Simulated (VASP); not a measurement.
# LuAs (F-43m) in VASP: notebook, part 2 of 2

VASP 6.6.1. The steps go on from the part before.

### Step 3. Single point, PBE

This run uses another cell than the first one, of 30.90 Å³/atom.

INCAR

```
SYSTEM = LuAs
ALGO = Normal ; EDIFF = 1E-6
ENCUT = 600 ; GGA = PE
GGA_COMPAT = .FALSE. ; ISIF = 2
ISMEAR = 0 ; LASPH = .TRUE.
LCHARG = .FALSE. ; LREAL = .FALSE.
LWAVE = .FALSE. ; NBANDS = 22
NELM = 120 ; PREC = Accurate
SIGMA = 0.05
```

KPOINTS

```
k-points
0
G
  10 10 10
  0 0 0
```

POSCAR

```
LuAs
1.0
    0.0000000000      3.1379449011      3.1379449011
    3.1379449011      0.0000000000      3.1379449011
    3.1379449011      3.1379449011      0.0000000000
Lu As
1 1
Direct
    0.0000000000      0.0000000000      0.0000000000
    0.2500000000      0.2500000000      0.2500000000
```

Potentials or basis: VASP PAW PBE potentials, release 64 (Lu, As).

On the command line:

```sh
cat potpaw_PBE.64/Lu/POTCAR potpaw_PBE.64/As/POTCAR > POTCAR
mpirun -np 1 vasp_std > vasp.out
```

OUTCAR:

```text
SYSTEM = LuAs
   EDIFF = 1E-6
   ENCUT = 600
   GGA = PE
   ISIF = 2
   ISMEAR = 0
   LASPH = .TRUE.
   LREAL = .FALSE.
   NELM = 120
   PREC = Accurate

 ion  position               nearest neighbor table
   1  0.000  0.000  0.000-   2 2.72   2 2.72   2 2.72   2 2.72
   2  0.250  0.250  0.250-   1 2.72   1 2.72   1 2.72   1 2.72

  LATTYP: Found a face centered cubic cell.
 ALAT       =     6.2758898022

  Lattice vectors:

 A1 = (   0.0000000000,   3.1379449011,   3.1379449011)
 A2 = (   3.1379449011,   0.0000000000,   3.1379449011)
 A3 = (   3.1379449011,   3.1379449011,   0.0000000000)

Analysis of symmetry for initial positions (statically):
=====================================================================
 Subroutine PRICEL returns:
 Original cell was already a primitive cell.

 Routine SETGRP: Setting up the symmetry group for a
 face centered cubic supercell.

 Subroutine GETGRP returns: Found 24 space group operations
 (whereof 24 operations were pure point group operations)
 out of a pool of 48 trial point group operations.

The static configuration has the point symmetry T_d .

Analysis of symmetry for dynamics (positions and initial velocities):
=====================================================================
 Subroutine PRICEL returns:
 Original cell was already a primitive cell.

 Routine SETGRP: Setting up the symmetry group for a
 face centered cubic supercell.

 Subroutine GETGRP returns: Found 24 space group operations
 (whereof 24 operations were pure point group operations)
 out of a pool of 48 trial point group operations.

The dynamic configuration has the point symmetry T_d .

 Subroutine INISYM returns: Found 24 space group operations
 (whereof 24 operations are pure point group operations),
 and found     1 'primitive' translations

----------------------------------------------------------------------------------------

                                     Primitive cell

  volume of cell :      61.7968

  direct lattice vectors                    reciprocal lattice vectors
     0.000000000  3.137944901  3.137944901    -0.159339955  0.159339955  0.159339955
     3.137944901  0.000000000  3.137944901     0.159339955 -0.159339955  0.159339955
     3.137944901  3.137944901  0.000000000     0.159339955  0.159339955 -0.159339955

  length of vectors
     4.437724237  4.437724237  4.437724237     0.275984898  0.275984898  0.275984898

  position of ions in fractional coordinates (direct lattice)
     0.000000000  0.000000000  0.000000000
     0.250000000  0.250000000  0.250000000

  ion indices of the primitive-cell ions
   primitive index   ion index
                 1           1
                 2           2

----------------------------------------------------------------------------------------

 KPOINTS: k-points

Automatic generation of k-mesh.
 Grid dimensions read from file:
 generate k-points for:   10   10   10

 Generating k-lattice:

  Cartesian coordinates                     Fractional coordinates (reciprocal lattice)
    -0.015933996  0.015933996  0.015933996     0.100000000  0.000000000  0.000000000
     0.015933996 -0.015933996  0.015933996     0.000000000  0.100000000  0.000000000
     0.015933996  0.015933996 -0.015933996     0.000000000  0.000000000  0.100000000

  Length of vectors
     0.027598490  0.027598490  0.027598490

  Shift w.r.t. Gamma in fractional coordinates (k-lattice)
     0.000000000  0.000000000  0.000000000

 Subroutine IBZKPT returns following result:
 ===========================================

 Found     47 irreducible k-points:

 Following reciprocal coordinates:
            Coordinates               Weight
  0.000000  0.000000  0.000000      1.000000
  0.100000  0.000000  0.000000      8.000000
  0.200000  0.000000  0.000000      8.000000
  0.300000  0.000000  0.000000      8.000000
  0.400000  0.000000  0.000000      8.000000
  0.500000  0.000000  0.000000      4.000000
[... 16 lines left out ...]
  0.300000  0.300000  0.000000      6.000000
  0.400000  0.300000  0.000000     24.000000
 [... further k-points ...]
   k-points           NKPTS =     47   k-points in BZ     NKDIM =     47   number of bands    NBANDS=     22
   number of dos      NEDOS =    301   number of ions     NIONS =      2
   total plane-waves  NPLWV =  46656
   dimension x,y,z NGX =    36 NGY =   36 NGZ =   36
   dimension x,y,z NGXF=    72 NGYF=   72 NGZF=   72
   ions per type =               1   1
   NGX,Y,Z   is equivalent  to a cutoff of  13.49, 13.49, 13.49 a.u.
   NGXF,Y,Z  is equivalent  to a cutoff of  26.97, 26.97, 26.97 a.u.
 SYSTEM =  LuAs
   PREC   = accura    normal or accurate (medium, high low for compatibility)
   ISTART =      0    job   : 0-new  1-cont  2-samecut
   ICHARG =      2    charge: 1-file 2-atom 10-const
   ISPIN  =      1    spin polarized calculation?
   LNONCOLLINEAR =      F non collinear calculations
   LSORBIT =      F    spin-orbit coupling
   LASPH  =      T    aspherical Exc in radial PAW
   ENCUT  =  600.0 eV  44.10 Ry    6.64 a.u.   8.86  8.86  8.86*2*pi/ulx,y,z
   NELM   =    120;   NELMIN=  2; NELMDL= -5     # of ELM steps
   EDIFF  = 0.1E-05   stopping-criterion for ELM
   LREAL  =      F    real-space projection
   EDIFFG = 0.1E-04   stopping-criterion for IOM
   NSW    =      0    number of steps for IOM
   IBRION =     -1    ionic relax: 0-MD 1-quasi-New 2-CG
   NFREE  =      0    steps in history (QN), initial steepest desc. (CG)
   ISIF   =      2    stress and relaxation
   ISYM   =      2    0-nonsym 1-usesym 2-fastsym
   POTIM  = 0.5000    time-step for ionic-motion
   TEBEG  =    0.0;   TEEND  =   0.0 temperature during run
   PSTRESS=    0.0 pullay stress
   NELECT =      30.0000    total number of electrons
   NUPDOWN=      -1.0000    fix difference up-down
   EMIN   =  10.00;   EMAX   =-10.00  energy-range for DOS
   EFERMI =   0.00;   METHOD = LEGACY
   ISMEAR =     0;   SIGMA  =   0.05  broadening in eV -4-tet -1-fermi 0-gaus
   EFERMI_NEDOS =   21; number of points for ismear=-14 and -15
   IALGO  =     38    algorithm
   IMIX   =      4    mixing-type and parameters
     AMIX     =   0.40;   BMIX     =  1.00
     AMIX_MAG =   1.60;   BMIX_MAG =  1.00
  volume/ion in A,a.u.               =      30.90       208.51
  Fermi-wavevector in a.u.,A,eV,Ry     =   1.286649  2.431413 22.523962  1.655465
  Thomas-Fermi vector in A             =   2.418710
   LORBIT       =      0    0 simple, 1 ext, 2 COOP (PROOUT), +10 PAW based schemes
   GGA     = PE    functional components
   LHFCALC =     F    Hartree Fock is set to
   AEXX    =    0.0000 exact exchange contribution
   IVDW    =     0    specifies the selected vdW correction
   LEPSILON=     F    determine dielectric tensor
   LRPA    =     F    only Hartree local field effects (RPA)
 non-spin polarized calculation
 Gauss-broadening in eV      SIGMA  =   0.05
  energy-cutoff  :      600.00
  volume of cell :       61.80
 maximum number of plane-waves:      2085
   NGX = 17   NGY = 17   NGZ = 17

 number of electron      30.0000003 magnetization

 Free energy of the ion-electron system (eV)
  ---------------------------------------------------
  ext. energy  EPLUGINS =         0.00000000
  ---------------------------------------------------
  free energy    TOTEN  =       -11.02514645 eV

  energy without entropy =      -11.02514645  energy(sigma->0) =      -11.02514645

 E-fermi :   1.0468     XC(G=0):  -9.0784

 val. band max:        0.7581925750   @ k =   0.5000   0.5000   0.0000
 cond. band min:       2.3721202654   @ k =   0.5000   0.5000   0.0000
 fundamental gap:      1.6139276904
 Fermi energy:         1.0468149523

 k-point     1 :       0.0000    0.0000    0.0000
  band No.  band energies     occupation
      1     -54.5464      2.00000
      2     -25.2140      2.00000
      3     -25.2140      2.00000
      4     -25.2140      2.00000
      5      -8.7331      2.00000
      6      -3.2374      2.00000
[... 14 lines left out ...]
     21       8.3474      0.00000
     22       9.7460      0.00000
[... 552 lines left out ...]
  band No.  band energies     occupation
      1     -54.5455      2.00000
      2     -25.2546      2.00000
      3     -25.2289      2.00000
      4     -25.2276      2.00000
      5      -7.9555      2.00000
      6      -3.2469      2.00000
[... 14 lines left out ...]
     21       7.9268      0.00000
     22       9.7897      0.00000

 [... further k-points ...]

------------------------ aborting loop because EDIFF is reached ----------------------------------------

  FORCE on cell =-STRESS in cart. coord.  units (eV):
  Direction    XX          YY          ZZ          XY          YZ          ZX
  --------------------------------------------------------------------------------------
  -------------------------------------------------------------------------------------
  Total        0.8634046      0.8634046      0.8634046     -0.0000000     -0.0000000      0.0000000
  in kB       22.3850982     22.3850982     22.3850982     -0.0000000     -0.0000000      0.0000000
  external PRESSURE =      22.3850982 kB  Pullay stress =       0.0000000 kB

 VOLUME and BASIS-vectors are now :
 -----------------------------------------------------------------------------
  energy-cutoff  :      600.00
  volume of cell :       61.80
      direct lattice vectors                 reciprocal lattice vectors
     0.000000000  3.137944901  3.137944901    -0.159339955  0.159339955  0.159339955
     3.137944901  0.000000000  3.137944901     0.159339955 -0.159339955  0.159339955
     3.137944901  3.137944901  0.000000000     0.159339955  0.159339955 -0.159339955

 POSITION                                       TOTAL-FORCE (eV/Angst)
 -----------------------------------------------------------------------------------
      0.00000      0.00000      0.00000        -0.000000     -0.000000     -0.000000
      1.56897      1.56897      1.56897         0.000000      0.000000      0.000000
 -----------------------------------------------------------------------------------
    total drift:                                0.000000      0.000000      0.000000

  FREE ENERGIE OF THE ION-ELECTRON SYSTEM (eV)
  ---------------------------------------------------
  free  energy   TOTEN  =       -11.0251464498 eV

  energy  without entropy=      -11.0251464498  energy(sigma->0) =      -11.02514645
```

OSZICAR:

```text
N       E                     dE             d eps       ncg     rms          rms(c)
DAV:   1     0.164289718407E+03    0.16429E+03   -0.13199E+04  2766   0.448E+03
DAV:   2     0.296898023931E+01   -0.16132E+03   -0.15378E+03  2316   0.524E+02
DAV:   3    -0.111278072543E+02   -0.14097E+02   -0.13907E+02  2488   0.937E+01
DAV:   4    -0.117956750698E+02   -0.66787E+00   -0.66546E+00  3026   0.181E+01
DAV:   5    -0.118106776781E+02   -0.15003E-01   -0.14999E-01  2634   0.255E+00    0.593E+00
DAV:   6    -0.110823357522E+02    0.72834E+00   -0.12067E+00  3592   0.243E+01    0.283E+00
DAV:   7    -0.110201900624E+02    0.62146E-01   -0.47185E-01  2760   0.370E+00    0.107E+00
DAV:   8    -0.110240253827E+02   -0.38353E-02   -0.49275E-02  3242   0.266E+00    0.252E-01
DAV:   9    -0.110248134820E+02   -0.78810E-03   -0.25285E-03  3276   0.641E-01    0.134E-01
DAV:  10    -0.110250867694E+02   -0.27329E-03   -0.45945E-04  2912   0.222E-01    0.548E-02
DAV:  11    -0.110251439789E+02   -0.57209E-04   -0.14129E-04  2404   0.729E-02    0.114E-02
DAV:  12    -0.110251472135E+02   -0.32346E-05   -0.14077E-05  3440   0.386E-02    0.577E-03
DAV:  13    -0.110251464498E+02    0.76360E-06   -0.44784E-06  2354   0.190E-02
   1 F= -.11025146E+02 E0= -.11025146E+02  d E =-.572087E-18
```

It took 73 s on 1 thread of Intel Xeon (Emerald Rapids), shared host; peak memory 0.27 GiB.

Results:

- Free energy: -11.0251 eV
- Pressure: 2.2 GPa
- Band gap on the k mesh: 1.61 eV

Caveat: spin-orbit coupling is left out, which moves the levels of the heavy elements. A k mesh can miss the band edges.

### Step 4. Single point, PBE (31.30 Å³/atom)

This run uses another cell than the first one, of 31.30 Å³/atom.

INCAR

```
SYSTEM = LuAs
PREC     = Accurate       ! precision mode
ENCUT    = 600            ! plane-wave cutoff, eV
EDIFF    = 1E-6           ! SCF threshold, eV
ISMEAR   = 0              ! smearing method
SIGMA    = 0.05           ! smearing width, eV
LREAL    = .False.        ! projectors in reciprocal space
LASPH    = .True.         ! aspherical terms in the spheres
NELM     = 120            ! most SCF steps
ALGO     = Normal         ! electronic algorithm
ISIF     = 2              ! what is computed and relaxed
LWAVE    = .False.        ! write WAVECAR
LCHARG   = .False.        ! write CHGCAR
GGA      = PE             ! functional
NBANDS   = 22             ! bands
GGA_COMPAT= .False.
```

KPOINTS

```
Automatic mesh
0
Gamma
  10 10 10
  0 0 0
```

POSCAR

```
LuAs
1.0
    0.0000000000      3.1515445310      3.1515445310
    3.1515445310      0.0000000000      3.1515445310
    3.1515445310      3.1515445310      0.0000000000
Lu As
1 1
Direct
    0.0000000000      0.0000000000      0.0000000000
    0.2500000000      0.2500000000      0.2500000000
```

On the command line:

```sh
cat potpaw_PBE.64/Lu/POTCAR potpaw_PBE.64/As/POTCAR > POTCAR
mpirun -np 1 vasp_std > vasp.out
```

It took 58 s on 1 thread of Intel Xeon 8481C, shared host; peak memory 0.27 GiB.

The run converged. Its results:

```yaml
Free_energy: -11.0345 eV
Pressure: 1.5 GPa
Band_gap_on_the_k_mesh: 1.63 eV
```

Levels at points of the mesh, in eV from the valence-band top:
```
           k point  band 13  band 14  band 15  band 16  band 17  band 18
(0.00, 0.00, 0.00)    -0.65    -0.65    -0.65     2.60     3.71     3.71
(0.50, 0.00, 0.00)    -2.17    -0.37    -0.37     3.48     4.07     4.07
(0.50, 0.50, 0.00)    -2.38     0.00     0.00     1.63     3.15     4.78
```

Caveat: spin-orbit coupling is left out, which moves the levels of the heavy elements. A k mesh can miss the band edges.

### Step 5. The runs side by side

```csv
cell,gap on the mesh (eV),pressure (GPa)
"a = 4.491 Å, angles 60.0°, 2 atoms",1.66,0.2
"a = 4.438 Å, angles 60.0°, 2 atoms",1.61,2.2
"a = 4.457 Å, angles 60.0°, 2 atoms",1.63,1.5
```

Alike in all rows: task single point; level PBE; potentials or basis VASP PAW PBE potentials, release 64 (Lu, As); no spin polarisation; k mesh 10 × 10 × 10; cutoff (eV) 600; smearing gaussian 0.05 eV.

Caveats: spin-orbit coupling is left out, which moves the levels of the heavy elements.

Absolute energies hang on the potentials; compare differences alone.
